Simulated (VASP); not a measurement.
Calculation: PBE GGA, VASP's PBE PAW potentials (set 64) (plane waves; VASP 6.6.1).

A VASP calculation is set up with these files.

File KPOINTS:
```
Automatic mesh
0
Gamma
14 14 2
0 0 0
```

File POSCAR:
```
Al, (111) planes slid
1
    2.8637820000     0.0000000000     0.0000000000
   -1.4318910000     2.4801080000     0.0000000000
    0.0000000000     0.0000000000    21.0444170000
Al
9
Direct
  0.0000000000   0.0000000000   0.0001000000
  0.6666670000   0.3333330000   0.1112110000
  0.3333330000   0.6666670000   0.2223220000
  1.0000000000   1.0000000000   0.3334330000
  0.6666670000   0.3333330000   0.4445440000
  0.3333330000   0.6666670000   0.5556560000
  1.0000000000   1.0000000000   0.6667670000
  0.6666670000   0.3333330000   0.7778780000
  0.3333330000   0.6666670000   0.8889890000
```

**INCAR**
```
! general
SYSTEM   =  Al, (111) planes slid
PREC     =  Normal
ENCUT    =  400
LREAL    =  Auto   ! projection in real space or not
LASPH    =  .TRUE.
SYMPREC  =  1E-4

! electronic loop
EDIFF    =  1E-5   ! SCF stop (eV)
NELM     =  100
NELMIN   =  4
ALGO     =  Normal

! smearing
ISMEAR   =  1   ! Methfessel-Paxton
SIGMA    =  0.1   ! width (eV)

! functional
GGA      =  PE   ! PBE

! ions
IBRION   =  2   ! conjugate gradients
NSW      =  40   ! most ionic steps
ISIF     =  2   ! forces and stress, cell fixed
EDIFFG   =  -0.03

! output
LWAVE    =  .TRUE.
LCHARG   =  .FALSE.
```

POTCAR, in this order: Al (PBE.64 set). Program: vasp_std.

What VASP printed:

### OSZICAR
```
       N       E                     dE             d eps       ncg     rms          rms(c)
DAV:   1     0.266875783241E+02    0.26688E+02   -0.78881E+03  1728   0.923E+02
DAV:   2    -0.311533433305E+02   -0.57841E+02   -0.56030E+02  2268   0.125E+02
DAV:   3    -0.337662901587E+02   -0.26129E+01   -0.24697E+01  2280   0.222E+01
DAV:   4    -0.338739976102E+02   -0.10771E+00   -0.75530E-01  2232   0.319E+00
DAV:   5    -0.338772826724E+02   -0.32851E-02   -0.33041E-02  2236   0.427E-01    0.388E+00
DAV:   6    -0.337605207971E+02    0.11676E+00   -0.16322E-02  2074   0.789E-01    0.226E+00
DAV:   7    -0.336762900871E+02    0.84231E-01   -0.37013E-02  2008   0.112E+00    0.314E-01
DAV:   8    -0.336749854927E+02    0.13046E-02   -0.12685E-03  2318   0.154E-01    0.334E-02
DAV:   9    -0.336749904834E+02   -0.49907E-05   -0.21972E-04  1486   0.200E-02    0.323E-03
DAV:  10    -0.336749930846E+02   -0.26012E-05   -0.82714E-05  1210   0.585E-03
   1 F= -.33674993E+02 E0= -.33674683E+02  d E =-.336750E+02
```

### OUTCAR
```
------------------------ aborting loop because EDIFF is reached ----------------------------------------
  FORCE on cell =-STRESS in cart. coord.  units (eV):
  Direction    XX          YY          ZZ          XY          YZ          ZX
  --------------------------------------------------------------------------------------
  Total       -0.2994655     -0.2994655     -1.4228996      0.0000000      0.0000000     -0.0000000
  in kB       -3.2100364     -3.2100365    -15.2523716      0.0000000      0.0000000     -0.0000000
  external PRESSURE =      -7.2241482 kB  Pullay stress =       0.0000000 kB
  volume of cell :      149.47
      direct lattice vectors                 reciprocal lattice vectors
     2.863782000  0.000000000  0.000000000     0.349188590  0.201604124  0.000000000
    -1.431891000  2.480108000  0.000000000     0.000000000  0.403208247  0.000000000
     0.000000000  0.000000000 21.044417000     0.000000000  0.000000000  0.047518541
 POSITION                                       TOTAL-FORCE (eV/Angst)
 -----------------------------------------------------------------------------------
      0.00000      0.00000      0.00210        -0.000000     -0.000000      0.000000
      1.43189      0.82670      2.34037         0.000000      0.000000      0.000000
     -0.00000      1.65341      4.67864        -0.000000     -0.000000     -0.000000
      0.00000      0.00000      7.01690         0.000000     -0.000000      0.000000
      1.43189      0.82670      9.35517         0.000000      0.000000      0.000000
     -0.00000      1.65341     11.69346        -0.000000     -0.000000     -0.000000
      0.00000      0.00000     14.03172        -0.000000     -0.000000     -0.000000
      1.43189      0.82670     16.36999         0.000000     -0.000000     -0.000000
     -0.00000      1.65341     18.70826         0.000000     -0.000000     -0.000000
 -----------------------------------------------------------------------------------
    total drift:                               -0.000000     -0.000000      0.000145
  FREE ENERGIE OF THE ION-ELECTRON SYSTEM (eV)
  ---------------------------------------------------
  free  energy   TOTEN  =       -33.6749930846 eV

  energy  without entropy=      -33.6740626732  energy(sigma->0) =      -33.67468295

 reached required accuracy - stopping structural energy minimisation
```
(Selected blocks of OUTCAR.)

The cell is a nine-layer supercell of fcc Al at zero slip: despite its title, no planes are displaced and the stacking is perfect fcc. Cubic symmetry then requires equal stress along XX and ZZ, so the difference printed here is a numerical artefact of the settings, not a property of Al. VASP warned that the highest band is occupied, so more bands are needed.
